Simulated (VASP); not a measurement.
Computed with PBE GGA, VASP's PBE PAW potentials (set 64) (plane waves; VASP).

VASP ran on this input.

File POSCAR:
```
SiC
1
    0.0000000000     2.1393330000     2.1393330000
    2.1393330000     0.0000000000     2.1393330000
    2.1393330000     2.1393330000     0.0000000000
Si C
1 1
Direct
  0.2500000000   0.2500000000   0.2500000000
  0.0000000000   0.0000000000   0.0000000000
```

### INCAR
```
! general
SYSTEM  =  SiC
PREC    =  Accurate
ENCUT   =  400
LREAL   =  .FALSE.
LASPH   =  .TRUE.

! electronic loop
EDIFF   =  1E-6
NELM    =  100
ALGO    =  Normal

! smearing
ISMEAR  =  0
SIGMA   =  0.01

! functional
GGA     =  PE

! ions
ISIF    =  2

! output
LWAVE   =  .FALSE.
LCHARG  =  .FALSE.
```

KPOINTS:
```
Automatic mesh
0
Gamma
32 32 32
0 0 0
```

POTCAR, in this order: Si C (PBE.64 set). Program: vasp_std.

What VASP printed:

File OSZICAR:
```
       N       E                     dE             d eps       ncg     rms          rms(c)
DAV:   1     0.108415855286E+01    0.10842E+01   -0.35939E+03 14600   0.737E+02
DAV:   2    -0.167295492177E+02   -0.17814E+02   -0.16728E+02 21936   0.910E+01
DAV:   3    -0.169915792431E+02   -0.26203E+00   -0.26203E+00 16432   0.138E+01
DAV:   4    -0.169922865098E+02   -0.70727E-03   -0.70727E-03 23400   0.748E-01
DAV:   5    -0.169922867927E+02   -0.28292E-06   -0.28292E-06 16344   0.100E-02    0.938E+00
DAV:   6    -0.150769370926E+02    0.19153E+01   -0.75674E+00 15344   0.159E+01    0.421E+00
DAV:   7    -0.150025448705E+02    0.74392E-01   -0.43104E-01 23072   0.454E+00    0.190E+00
DAV:   8    -0.149945210004E+02    0.80239E-02   -0.19517E-02 14696   0.127E+00    0.155E-01
DAV:   9    -0.149947979682E+02   -0.27697E-03   -0.68763E-04 22840   0.232E-01    0.104E-01
DAV:  10    -0.149948955655E+02   -0.97597E-04   -0.17448E-04 18480   0.108E-01    0.217E-02
DAV:  11    -0.149948964118E+02   -0.84626E-06   -0.29073E-05 18288   0.343E-02    0.505E-03
DAV:  12    -0.149948966686E+02   -0.25680E-06   -0.10525E-06 11408   0.827E-03
   1 F= -.14994897E+02 E0= -.14994897E+02  d E =-.815448E-12
```

File OUTCAR:
```
------------------------ aborting loop because EDIFF is reached ----------------------------------------
  FORCE on cell =-STRESS in cart. coord.  units (eV):
  Direction    XX          YY          ZZ          XY          YZ          ZX
  --------------------------------------------------------------------------------------
  Total        1.9273779      1.9273779      1.9273779      0.0000000      0.0000000      0.0000000
  in kB      157.6929568    157.6929568    157.6929568      0.0000000      0.0000000      0.0000000
  external PRESSURE =     157.6929568 kB  Pullay stress =       0.0000000 kB
  volume of cell :       19.58
      direct lattice vectors                 reciprocal lattice vectors
     0.000000000  2.139333000  2.139333000    -0.233717705  0.233717705  0.233717705
     2.139333000  0.000000000  2.139333000     0.233717705 -0.233717705  0.233717705
     2.139333000  2.139333000  0.000000000     0.233717705  0.233717705 -0.233717705
  FREE ENERGIE OF THE ION-ELECTRON SYSTEM (eV)
  ---------------------------------------------------
  free  energy   TOTEN  =       -14.9948966686 eV

  energy  without entropy=      -14.9948966686  energy(sigma->0) =      -14.99489667
```
(Selected blocks of OUTCAR.)

At this cut-off the stress carries a Pulay error, which pulls relaxed volumes low.

The structure is zinc-blende SiC from a computed database, with its cell compressed on purpose; how it stands against other phases isn't given here. The cell was not relaxed, and the large positive pressure comes mainly from this compression, not from the Pulay error. The run is one of a series of settings (KPOINTS 32×32×32 Γ-centred mesh against the base run), some of them coarse on purpose.
